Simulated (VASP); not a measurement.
Given:

```yaml
crystal:
  lattice:
    - [1.71451, -2.96961, 0.00000]
    - [1.71451, 2.96961, 0.00000]
    - [0.00000, 0.00000, 5.91094]
  atoms:
    - { symbol: Ti, position: [0.00000, 0.00000, 0.00000] }
    - { symbol: S, position: [0.33333, 0.66667, 0.23687] }
    - { symbol: S, position: [0.66667, 0.33333, 0.76313] }
```

These are r2SCAN meta-GGA, VASP's PBE PAW potentials (set 64) (plane waves; VASP) values and carry that method's errors. Run with 400 eV cut-off, 7×7×4 Γ-centred mesh, Gaussian smearing of 0.050 eV, potentials Ti_sv S.

### Question
Estimate the energy per atom (σ→0).

### Answer

- energy per atom (σ→0): -11.158 eV/atom

Only differences to runs with the same potentials and settings are physical.

The compound is TiS2 in the 1T layered structure. It was relaxed first. The start is the result of an earlier pass.
